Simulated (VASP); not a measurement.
These are PBEsol GGA, VASP's PBE PAW potentials (set 64) (plane waves; VASP 6.6.1) values and carry that method's errors.

Input for VASP

POSCAR:
```
MgO
1.0
  2.9769200000   0.0000000000   0.0000000000
  0.0000000000   2.9769200000   0.0000000000
  0.0000000000   0.0000000000   4.2100000000
Mg O
2 2
Cartesian
  0.0000000000   0.0000000000   0.0000000000
  1.4884600000   1.4884600000   2.1050000000
  0.0000000000   0.0000000000   2.1050000000
  1.4884600000   1.4884600000   0.0000000000
```

KPOINTS:
```
Automatic mesh
0
Gamma
7 7 5
0 0 0
```

INCAR:
```
LREAL = F
NELM = 100
SIGMA = 0.05
LASPH = T
LATTICE_CONSTRAINTS = .FALSE. .FALSE. .TRUE.
NSW = 30   ! most ionic steps
GGA = PS
EDIFF = 1E-6   ! SCF stop (eV)
LCHARG = F
SYSTEM = MgO
ENCUT = 620   ! plane-wave cut-off (eV)
LWAVE = F
ISMEAR = 0
IBRION = 2
ISIF = 3   ! ions, shape and volume
EDIFFG = -0.01   ! ionic stop
ALGO = Normal
PREC = Accurate
```

POTCAR, in this order: Mg O (PBE.64 set). Program: vasp_std.

The run wrote:

OUTCAR:
```
 ion  position               nearest neighbor table
   1  0.000  0.000  0.000-   3 2.10   3 2.10   4 2.11   4 2.11   4 2.11   4 2.11   2 2.98   2 2.98
                             2 2.98   2 2.98   2 2.98   2 2.98   2 2.98   2 2.98
   2  0.500  0.500  0.500-   4 2.10   4 2.10   3 2.11   3 2.11   3 2.11   3 2.11   1 2.98   1 2.98
                             1 2.98   1 2.98   1 2.98   1 2.98   1 2.98   1 2.98
   3  0.000  0.000  0.500-   1 2.10   1 2.10   2 2.11   2 2.11   2 2.11   2 2.11
   4  0.500  0.500  0.000-   2 2.10   2 2.10   1 2.11   1 2.11   1 2.11   1 2.11
  LATTYP: Found a simple tetragonal cell.
 ALAT       =     2.9769200000
 C/A-ratio  =     1.4142133480
 Subroutine PRICEL returns following result:
  LATTYP: Found a face centered cubic cell.
 ALAT       =     4.2100003190
 Subroutine GETGRP returns: Found 16 space group operations
The static configuration has the point symmetry D_4h.
The dynamic configuration has the point symmetry D_4h.
 Subroutine INISYM returns: Found 16 space group operations
 Subroutine IBZKPT returns following result:
 Found     30 irreducible k-points:

 Following reciprocal coordinates:
            Coordinates               Weight
  0.000000  0.000000  0.000000      1.000000
  0.142857  0.000000  0.000000      4.000000
  0.285714  0.000000  0.000000      4.000000
  0.428571  0.000000  0.000000      4.000000
  0.142857  0.142857  0.000000      4.000000
  0.285714  0.142857  0.000000      8.000000
  0.428571  0.142857  0.000000      8.000000
  0.285714  0.285714  0.000000      4.000000
  0.428571  0.285714  0.000000      8.000000
  0.428571  0.428571  0.000000      4.000000
  0.000000  0.000000  0.200000      2.000000
  0.142857  0.000000  0.200000      8.000000
  0.285714  0.000000  0.200000      8.000000
  0.428571  0.000000  0.200000      8.000000
  0.142857  0.142857  0.200000      8.000000
  0.285714  0.142857  0.200000     16.000000
  0.428571  0.142857  0.200000     16.000000
  0.285714  0.285714  0.200000      8.000000
...
```

File OSZICAR:
```
       N       E                     dE             d eps       ncg     rms          rms(c)
DAV:   1     0.757713535713E+02    0.75771E+02   -0.93204E+03   752   0.140E+03
DAV:   2    -0.234930623038E+02   -0.99264E+02   -0.90517E+02  1040   0.257E+02
DAV:   3    -0.277799048073E+02   -0.42868E+01   -0.42676E+01   876   0.559E+01
DAV:   4    -0.278004218867E+02   -0.20517E-01   -0.20512E-01   812   0.459E+00
DAV:   5    -0.278005245775E+02   -0.10269E-03   -0.10269E-03   832   0.320E-01    0.942E+00
DAV:   6    -0.251003463427E+02    0.27002E+01   -0.95719E+00   800   0.276E+01    0.309E+00
DAV:   7    -0.250595672279E+02    0.40779E-01   -0.15019E-01   732   0.411E+00    0.188E+00
DAV:   8    -0.250337494526E+02    0.25818E-01   -0.53163E-02   784   0.337E+00    0.350E-01
DAV:   9    -0.250322062697E+02    0.15432E-02   -0.59583E-03   860   0.781E-01    0.779E-02
DAV:  10    -0.250322883831E+02   -0.82113E-04   -0.17497E-04   772   0.151E-01    0.123E-02
DAV:  11    -0.250322885668E+02   -0.18367E-06   -0.39457E-06   896   0.221E-02
   1 F= -.25032289E+02 E0= -.25032289E+02  d E =-.250323E+02
       N       E                     dE             d eps       ncg     rms          rms(c)
DAV:   1    -0.250324661567E+02   -0.17777E-03   -0.51547E-03   720   0.734E-01    0.859E-02
DAV:   2    -0.250323348022E+02    0.13135E-03   -0.34496E-04   780   0.178E-01    0.254E-02
DAV:   3    -0.250323251286E+02    0.96736E-05   -0.12132E-05   808   0.340E-02    0.127E-02
DAV:   4    -0.250323213029E+02    0.38257E-05   -0.44670E-06   812   0.229E-02    0.177E-03
DAV:   5    -0.250323213163E+02   -0.13358E-07   -0.31900E-07   392   0.546E-03
   2 F= -.25032321E+02 E0= -.25032321E+02  d E =-.327495E-04
```

OUTCAR:
```
------------------------ aborting loop because EDIFF is reached ----------------------------------------
  FORCE on cell =-STRESS in cart. coord.  units (eV):
  Direction    XX          YY          ZZ          XY          YZ          ZX
  --------------------------------------------------------------------------------------
  Total       -0.0461686     -0.0461686      0.0003864      0.0000000      0.0000000      0.0000000
  in kB       -1.9845595     -1.9845595      0.0166075      0.0000000      0.0000000      0.0000000
  external PRESSURE =      -1.3175038 kB  Pullay stress =       0.0000000 kB
  volume of cell :       37.27
      direct lattice vectors                 reciprocal lattice vectors
     2.976920000  0.000000000  0.000000000     0.335917660  0.000000000  0.000000000
     0.000000000  2.976920000  0.000000000     0.000000000  0.335917660  0.000000000
     0.000000000  0.000000000  4.205900815     0.000000000  0.000000000  0.237761194
  FREE ENERGIE OF THE ION-ELECTRON SYSTEM (eV)
  ---------------------------------------------------
  free  energy   TOTEN  =       -25.0323213163 eV

  energy  without entropy=      -25.0323213163  energy(sigma->0) =      -25.03232132

 reached required accuracy - stopping structural energy minimisation
```
(Selected blocks of OUTCAR.)

**CONTCAR**
```
MgO
   1.00000000000000
     2.9769199999999998    0.0000000000000000    0.0000000000000000
     0.0000000000000000    2.9769199999999998    0.0000000000000000
     0.0000000000000000    0.0000000000000000    4.2059008149275652
  Mg              O
     2     2
Direct
     1.0000000000000000    0.0000000000000000    1.0000000000000000
     0.5000000000000000    0.5000000000000000    0.5000000000000000
     1.0000000000000000    0.0000000000000000    0.5000000000000000
     0.5000000000000000    0.5000000000000000    1.0000000000000000
```

**OUTCAR**
```
 val. band max:        3.0838636260   @ k =   0.0000   0.0000   0.0000

 cond. band min:       7.7429728294   @ k =   0.0000   0.0000   0.0000


 Fermi energy:         3.3897751690

 k-point     1 :       0.0000    0.0000    0.0000
  band No.  band energies     occupation
      1     -14.1341      2.00000
      2     -12.5465      2.00000
      3      -1.0699      2.00000
      4       1.7107      2.00000
      5       1.7107      2.00000
      6       3.0817      2.00000
      7       3.0839      2.00000
      8       3.0839      2.00000
      9       7.7430      0.00000
     10      12.0030      0.00000
     11      12.9877      0.00000
     12      16.0898      0.00000

 k-point     2 :       0.1429    0.0000    0.0000
  band No.  band energies     occupation
      1     -13.9882      2.00000
      2     -12.5306      2.00000
      3      -0.8708      2.00000
      4       1.1268      2.00000
      5       1.7806      2.00000
      6       2.2619      2.00000
      7       2.9105      2.00000
      8       3.0216      2.00000
      9       8.5768      0.00000
     10      12.4959      0.00000
     11      13.6644      0.00000
     12      15.8794      0.00000

 k-point     3 :       0.2857    0.0000    0.0000
  band No.  band energies     occupation
      1     -13.5990      2.00000
      2     -12.5435      2.00000
      3      -0.2992      2.00000
      4       0.0807      2.00000
      5       0.8400      2.00000
      6       1.9772      2.00000
      7       2.3790      2.00000
      8       2.8416      2.00000
      9      10.1548      0.00000
     10      13.1517      0.00000
     11      15.1408      0.00000
     12      15.3670      0.00000

 k-point     4 :       0.4286    0.0000    0.0000
  band No.  band energies     occupation
      1     -13.1098      2.00000
      2     -12.7178      2.00000
      3      -0.4954      2.00000
      4      -0.2162      2.00000
      5       0.5582      2.00000
      6       1.5307      2.00000
...
```

The compound is MgO in the rock salt structure. This is a bulk cell without vacuum that stands for a coherent (001) film: the in-plane axes are held and only c relaxes. The in-plane strain of 0 % is counted from the cubic cell with a = 4.21 Å, which isn't relaxed with this functional, so some in-plane stress remains. The four-atom cell is twice the primitive one, so its bands are folded. Symmetry was kept, so distortions that lower it aren't found.
